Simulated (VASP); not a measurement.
These are vdW-DF2, VASP's PBE PAW potentials (set 64) (plane waves; VASP) values and carry that method's errors.

Input for VASP

### KPOINTS
```
k-points along high-symmetry lines
15
Line-mode
Reciprocal
  0.000000   0.000000   0.000000 ! GAMMA
  0.500000   0.000000   0.500000 ! X

  0.500000   0.000000   0.500000 ! X
  0.625000   0.250000   0.625000 ! U

  0.375000   0.375000   0.750000 ! K
  0.000000   0.000000   0.000000 ! GAMMA

  0.000000   0.000000   0.000000 ! GAMMA
  0.500000   0.500000   0.500000 ! L

  0.500000   0.500000   0.500000 ! L
  0.500000   0.250000   0.750000 ! W

  0.500000   0.250000   0.750000 ! W
  0.500000   0.000000   0.500000 ! X
```

### POSCAR
```
EuS
1
    0.0000000000     2.9993386472     2.9993386472
    2.9993386472     0.0000000000     2.9993386472
    2.9993386472     2.9993386472    -0.0000000000
Eu S
1 1
Direct
  0.0000000000   0.0000000000   0.0000000000
  0.5000000000   0.5000000000   0.5000000000
```

**INCAR**
```
SYSTEM=EuS
ICHARG=11
AGGAC=0.0
LUSE_VDW=T
LCHARG=F
LWAVE=F
LORBIT=11   ! lm-projected
GGA=ML
ISMEAR=0   ! Gaussian
ALGO=Normal
NELM=100   ! most electronic steps
LREAL=F   ! projection in real space or not
SIGMA=0.05   ! width (eV)
PREC=Accurate
ZAB_VDW=-1.8867
EDIFF=1E-7   ! SCF stop (eV)
LMAXMIX=6
LASPH=T   ! aspherical one-centre terms
ENCUT=520   ! plane-wave cut-off (eV)
```

POTCAR, in this order: Eu_2 S (PBE.64 set). Program: vasp_std. Read from the step before: CHGCAR.

What VASP printed:

OSZICAR:
```
       N       E                     dE             d eps       ncg     rms          rms(c)
DAV:   1     0.730923737634E+02    0.73092E+02   -0.59770E+03  2052   0.111E+03
DAV:   2     0.184711401330E+01   -0.71245E+02   -0.67594E+02  2919   0.289E+02
DAV:   3    -0.503116363795E+01   -0.68783E+01   -0.61846E+01  3253   0.642E+01
DAV:   4    -0.517224323445E+01   -0.14108E+00   -0.14057E+00  3160   0.768E+00
DAV:   5    -0.517554332019E+01   -0.33001E-02   -0.32891E-02  3234   0.113E+00
DAV:   6    -0.517559456309E+01   -0.51243E-04   -0.51189E-04  3193   0.128E-01
DAV:   7    -0.517559527289E+01   -0.70979E-06   -0.70969E-06  3136   0.161E-02
DAV:   8    -0.517559528407E+01   -0.11188E-07   -0.11192E-07  2912   0.177E-03
   1 F= -.51755953E+01 E0= -.51755953E+01  d E =-.196794E-14
```

### OUTCAR
```
 val. band max:        1.6103348726   @ k =   0.0000   0.0000   0.0000

 cond. band min:       3.8435486179   @ k =   0.5000   0.0000   0.5000



 k-point     1 :       0.0000    0.0000    0.0000
  band No.  band energies     occupation
      1     -14.6552      2.00000
      2     -14.6552      2.00000
      3     -14.6552      2.00000
      4      -9.3089      2.00000
      5       1.6103      2.00000
      6       1.6103      2.00000
      7       1.6103      2.00000
      8       5.3125      0.00000
      9       5.6876      0.00000
     10       5.6876      0.00000
     11       5.6876      0.00000

 k-point     2 :       0.0357    0.0000    0.0357
  band No.  band energies     occupation
      1     -14.6607      2.00000
      2     -14.6564      2.00000
      3     -14.6564      2.00000
      4      -9.2950      2.00000
      5       1.5093      2.00000
      6       1.5970      2.00000
      7       1.5970      2.00000
      8       5.3899      0.00000
      9       5.6512      0.00000
     10       5.7402      0.00000
     11       5.7402      0.00000

 k-point     3 :       0.0714    0.0000    0.0714
  band No.  band energies     occupation
      1     -14.6767      2.00000
      2     -14.6603      2.00000
      3     -14.6602      2.00000
      4      -9.2553      2.00000
      5       1.2502      2.00000
      6       1.5600      2.00000
      7       1.5600      2.00000
      8       5.5477      0.00000
      9       5.5667      0.00000
     10       5.8943      0.00000
     11       5.8945      0.00000

 k-point     4 :       0.1071    0.0000    0.1071
  band No.  band energies     occupation
      1     -14.7013      2.00000
      2     -14.6664      2.00000
      3     -14.6664      2.00000
      4      -9.1954      2.00000
      5       0.9189      2.00000
      6       1.5064      2.00000
      7       1.5064      2.00000
      8       5.3921      0.00000
      9       5.7607      0.00000
     10       6.1398      0.00000
...
```

The 4f electrons are frozen in the core of the lanthanide potential, so 4f levels, which can set the real gap, and their magnetism are missing. The density is held fixed in this step, so its total energy and stress have no physical meaning.

The compound is EuS in the rock salt structure. It was relaxed first.
